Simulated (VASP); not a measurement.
# YP in VASP: a series of runs

One sheet, YP, is run at these levels: PBE; tasks: single point.

Program: VASP 6.6.1. These are calculated values, not measurements. Logs are shortened: lines on timing, memory, paths and dates and some standing lists are left out, and cuts for length are marked.

### Step 1. Starting point

The cell holds a sheet with vacuum, 2 atoms: a = 4.634 Å, b = 4.634 Å, c = 15.000 Å, α = 90.00°, β = 90.00°, γ = 90.00°.

The cell was built by a generator and needn't be a form met in nature.

### Step 2. Single point, PBE

INCAR reads:

```
PREC = Accurate
ENCUT = 520
EDIFF = 1E-6
ISMEAR = 0
SIGMA = 0.1
LREAL = False
LASPH = True
NELM = 60
ALGO = Normal
ISIF = 2
LWAVE = False
LCHARG = False
LDIPOL = True
IDIPOL = 3
DIPOL = 0.5 0.5 0.500
GGA = PE
NBANDS = 15
```

KPOINTS reads:

```
regular mesh
0
Gamma
  4 4 1
```

POSCAR reads:

```
YP
1.0
    4.6336460000      0.0000000000      0.0000000000
    0.0000000000      4.6336460000      0.0000000000
    0.0000000000      0.0000000000     15.0000000000
Y P
1 1
Direct
    0.5000000000      0.5000000000      0.5001626400
    0.0000000000      0.0000000000      0.4998373600
```

Potentials or basis: VASP PAW PBE potentials, release 64 (Y_sv, P).

On the command line:

```sh
$ cat potpaw_PBE.64/Y_sv/POTCAR potpaw_PBE.64/P/POTCAR > POTCAR
$ mpirun -np 1 vasp_std > vasp.out
```

OUTCAR:

```text
PREC = Accurate
   ENCUT = 520
   EDIFF = 1E-6
   ISMEAR = 0
   LREAL = False
   LASPH = True
   NELM = 60
   ISIF = 2
   GGA = PE

 ion  position               nearest neighbor table
   1  0.500  0.500  0.500-   2 3.28   2 3.28   2 3.28   2 3.28
   2  0.000  0.000  0.500-   1 3.28   1 3.28   1 3.28   1 3.28

  LATTYP: Found a simple tetragonal cell.
 ALAT       =     4.6336460000
 C/A-ratio  =     3.2371916197

  Lattice vectors:

 A1 = (   4.6336460000,   0.0000000000,   0.0000000000)
 A2 = (   0.0000000000,   4.6336460000,   0.0000000000)
 A3 = (   0.0000000000,   0.0000000000,  15.0000000000)

Analysis of symmetry for initial positions (statically):
=====================================================================
 Subroutine PRICEL returns:
 Original cell was already a primitive cell.

 Routine SETGRP: Setting up the symmetry group for a
 simple tetragonal supercell.

 Subroutine GETGRP returns: Found  8 space group operations
 (whereof  8 operations were pure point group operations)
 out of a pool of 16 trial point group operations.

The static configuration has the point symmetry C_4v.

Analysis of symmetry for dynamics (positions and initial velocities):
=====================================================================
 Subroutine PRICEL returns:
 Original cell was already a primitive cell.

 Routine SETGRP: Setting up the symmetry group for a
 simple tetragonal supercell.

 Subroutine GETGRP returns: Found  8 space group operations
 (whereof  8 operations were pure point group operations)
 out of a pool of 16 trial point group operations.

The dynamic configuration has the point symmetry C_4v.

 Subroutine INISYM returns: Found  8 space group operations
 (whereof  8 operations are pure point group operations),
 and found     1 'primitive' translations

----------------------------------------------------------------------------------------

                                     Primitive cell

  volume of cell :     322.0601

  direct lattice vectors                    reciprocal lattice vectors
     4.633646000  0.000000000  0.000000000     0.215812775  0.000000000  0.000000000
     0.000000000  4.633646000  0.000000000     0.000000000  0.215812775  0.000000000
     0.000000000  0.000000000 15.000000000     0.000000000  0.000000000  0.066666667

  length of vectors
     4.633646000  4.633646000 15.000000000     0.215812775  0.215812775  0.066666667

  position of ions in fractional coordinates (direct lattice)
     0.500000000  0.500000000  0.500162640
     0.000000000  0.000000000  0.499837360

  ion indices of the primitive-cell ions
   primitive index   ion index
                 1           1
                 2           2

[... 72 lines left out ...]
     AMIX_MAG =   1.60;   BMIX_MAG =  1.00
  volume/ion in A,a.u.               =     161.03      1086.68
  Fermi-wavevector in a.u.,A,eV,Ry     =   0.601824  1.137282  4.927916  0.362192
  Thomas-Fermi vector in A             =   1.654202
   LORBIT       =      0    0 simple, 1 ext, 2 COOP (PROOUT), +10 PAW based schemes
   GGA     = PE    functional components
   LHFCALC =     F    Hartree Fock is set to
   AEXX    =    0.0000 exact exchange contribution
   IVDW    =     0    specifies the selected vdW correction
   LEPSILON=     F    determine dielectric tensor
   LRPA    =     F    only Hartree local field effects (RPA)
 non-spin polarized calculation
 Gauss-broadening in eV      SIGMA  =   0.10
  energy-cutoff  :      520.00
  volume of cell :      322.06
 maximum number of plane-waves:      8707
 NGX is ok and might be reduce to    36
   NGX = 17   NGY = 17   NGZ = 55

 number of electron      16.0000000 magnetization

 dipolmoment           0.000000      0.000000     -0.001556 electrons x Angstroem

 Free energy of the ion-electron system (eV)
  ---------------------------------------------------
  ext. energy  EPLUGINS =         0.00000000
  ---------------------------------------------------
  free energy    TOTEN  =       -10.99412157 eV

  energy without entropy =      -10.99278757  energy(sigma->0) =      -10.99345457

 E-fermi :  -2.2418     XC(G=0):  -2.7123

 val. band max:       -2.3722510670   @ k =   0.5000   0.5000   0.0000
 cond. band min:      -2.1058519482   @ k =   0.0000   0.0000   0.0000
 fundamental gap:      0.2663991187
 Fermi energy:        -2.2418379132

 k-point     1 :       0.0000    0.0000    0.0000
  band No.  band energies     occupation
      1     -47.2542      2.00000
      2     -27.3730      2.00000
      3     -26.9575      2.00000
      4     -26.9575      2.00000
      5     -11.0100      2.00000
      6      -3.1996      2.00000
      7      -2.6703      2.00000
      8      -2.6703      2.00000
      9      -2.1059      0.05446
     10      -2.0613      0.01067
     11      -1.1105      0.00000
     12      -1.1105      0.00000
     13      -1.0592      0.00000
     14      -0.8345      0.00000
[... 77 lines left out ...]
      2     -27.3708      2.00000
      3     -26.9712      2.00000
      4     -26.9712      2.00000
      5     -10.6975      2.00000
      6      -3.8772      2.00000
      7      -3.8772      2.00000
      8      -2.3723      1.93486
      9      -1.7269      0.00000
     10      -1.7269      0.00000
     11      -1.4742      0.00000
     12      -0.5521      0.00000
     13      -0.1807      0.00000
     14      -0.1020      0.00000
     15       1.9915      0.00000

------------------------ aborting loop because EDIFF is reached ----------------------------------------

 vacuum level on the upper side and lower side of the slab       (xc-potential included)        -0.143        -0.132

  FORCE on cell =-STRESS in cart. coord.  units (eV):
  Direction    XX          YY          ZZ          XY          YZ          ZX
  --------------------------------------------------------------------------------------
  -------------------------------------------------------------------------------------
  Total      -10.3467024    -10.3467024     -0.0044085      0.0000000     -0.0000000      0.0000000
  in kB      -51.4725376    -51.4725376     -0.0219314      0.0000000     -0.0000000      0.0000000
  external PRESSURE =     -34.3223355 kB  Pullay stress =       0.0000000 kB

 VOLUME and BASIS-vectors are now :
 -----------------------------------------------------------------------------
  energy-cutoff  :      520.00
  volume of cell :      322.06
      direct lattice vectors                 reciprocal lattice vectors
     4.633646000  0.000000000  0.000000000     0.215812775  0.000000000  0.000000000
     0.000000000  4.633646000  0.000000000     0.000000000  0.215812775  0.000000000
     0.000000000  0.000000000 15.000000000     0.000000000  0.000000000  0.066666667

 POSITION                                       TOTAL-FORCE (eV/Angst)
 -----------------------------------------------------------------------------------
      2.31682      2.31682      7.50244        -0.000000      0.000000     -0.010181
      0.00000      0.00000      7.49756         0.000000     -0.000000      0.010181
 -----------------------------------------------------------------------------------
    total drift:                                0.000000      0.000000     -0.000032

  FREE ENERGIE OF THE ION-ELECTRON SYSTEM (eV)
  ---------------------------------------------------
  free  energy   TOTEN  =       -10.9941215736 eV

  energy  without entropy=      -10.9927875713  energy(sigma->0) =      -10.99345457

 vacuum level on the upper side and lower side of the slab         1.261         1.273
```

OSZICAR:

```text
N       E                     dE             d eps       ncg     rms          rms(c)
DAV:   1     0.379736877026E+02    0.37974E+02   -0.65327E+03   244   0.735E+02
DAV:   2    -0.732806624154E+01   -0.45302E+02   -0.40098E+02   284   0.125E+02
DAV:   3    -0.136948258374E+02   -0.63668E+01   -0.62613E+01   289   0.342E+01
[... 14 lines left out ...]
DAV:  18    -0.109940142579E+02   -0.14645E-03   -0.79090E-06   230   0.101E-02    0.148E-02
DAV:  19    -0.109940917562E+02   -0.77498E-04   -0.55821E-06   208   0.682E-03    0.321E-03
DAV:  20    -0.109941136305E+02   -0.21874E-04   -0.14186E-06   213   0.367E-03    0.198E-03
DAV:  21    -0.109941207504E+02   -0.71199E-05   -0.42807E-07   190   0.207E-03    0.880E-04
DAV:  22    -0.109941215736E+02   -0.82319E-06   -0.60777E-08   181   0.896E-04
   1 F= -.10994122E+02 E0= -.10993455E+02  d E =-.133400E-02
```

stdout:

```text
POSCAR found type information on POSCAR Y P
 POSCAR found :  2 types and       2 ions
 scaLAPACK will be used
 LDA part: xc-table for (Slater+PW92), standard interpolation
 POSCAR, INCAR and KPOINTS ok, starting setup
 FFT: planning ... GRIDC
 FFT: planning ... GRID_SOFT
 FFT: planning ... GRID
 WAVECAR not read
 entering main loop
```

It took 28 s on 1 thread of Intel Xeon 6975P-C (Granite Rapids), shared host; peak memory 0.36 GiB.

Results:

```yaml
Free_energy: -10.9941 eV
Largest_force: 0.010 eV/Å
Band_gap_on_the_k_mesh: 0.27 eV, indirect (least direct gap 0.56 eV)
```

Forces on the atoms (eV/Å):
```
Y    0.000  0.000 -0.010
P    0.000  0.000  0.010
```

Levels at points of the mesh, in eV from the valence-band top:
```csv
k point,band 4,band 5,band 6,band 7,band 8,band 9,band 10,band 11,band 12,band 13
"(0.00, 0.00, 0.00)",-24.59,-8.64,-0.83,-0.30,-0.30,0.27,0.31,1.26,1.26,1.31
"(0.50, 0.00, 0.00)",-24.58,-8.31,-2.67,-1.36,-0.91,0.78,1.38,1.97,2.06,2.67
"(0.50, 0.50, 0.00)",-24.60,-8.33,-1.50,-1.50,0.00,0.65,0.65,0.90,1.82,2.19
```

### Step 3. Single point, PBE

INCAR reads:

```
SYSTEM = YP
ALGO = Fast
DIPOL = 0.5 0.5 0.500
EDIFF = 1E-6
ENCUT = 520
GGA = PE
IDIPOL = 3
ISIF = 2
ISMEAR = 0
LASPH = .TRUE.
LCHARG = .FALSE.
LDIPOL = .TRUE.
LREAL = .FALSE.
LWAVE = .FALSE.
NBANDS = 15
NELM = 60
PREC = Accurate
SIGMA = 0.1
```

KPOINTS reads:

```
k-points
0
G
  4 4 1
  0 0 0
```

POSCAR is that of step 2.

Potentials or basis: VASP PAW PBE potentials, release 64 (Y_sv, P).

On the command line:

```sh
$ cat potpaw_PBE.64/Y_sv/POTCAR potpaw_PBE.64/P/POTCAR > POTCAR
$ mpirun -np 1 vasp_std > vasp.out
```

Wall time 31 s (1 thread of Intel Xeon 6975P-C (Granite Rapids), shared host); peak memory 0.37 GiB.

The run converged. Its results:

```
Free energy            : -10.9941 eV
Largest force          : 0.010 eV/Å
Band gap on the k mesh : 0.27 eV, indirect (least direct gap 0.56 eV)
```

Forces on the atoms (eV/Å):
```
Y    0.000  0.000 -0.010
P    0.000  0.000  0.010
```

Levels at points of the mesh, in eV from the valence-band top:
```tsv
k point	band 4	band 5	band 6	band 7	band 8	band 9	band 10	band 11	band 12	band 13
(0.00, 0.00, 0.00)	-24.59	-8.64	-0.83	-0.30	-0.30	0.27	0.31	1.26	1.26	1.31
(0.50, 0.00, 0.00)	-24.58	-8.31	-2.67	-1.36	-0.91	0.78	1.38	1.97	2.06	2.67
(0.50, 0.50, 0.00)	-24.60	-8.33	-1.50	-1.50	0.00	0.65	0.65	0.90	1.82	2.19
```
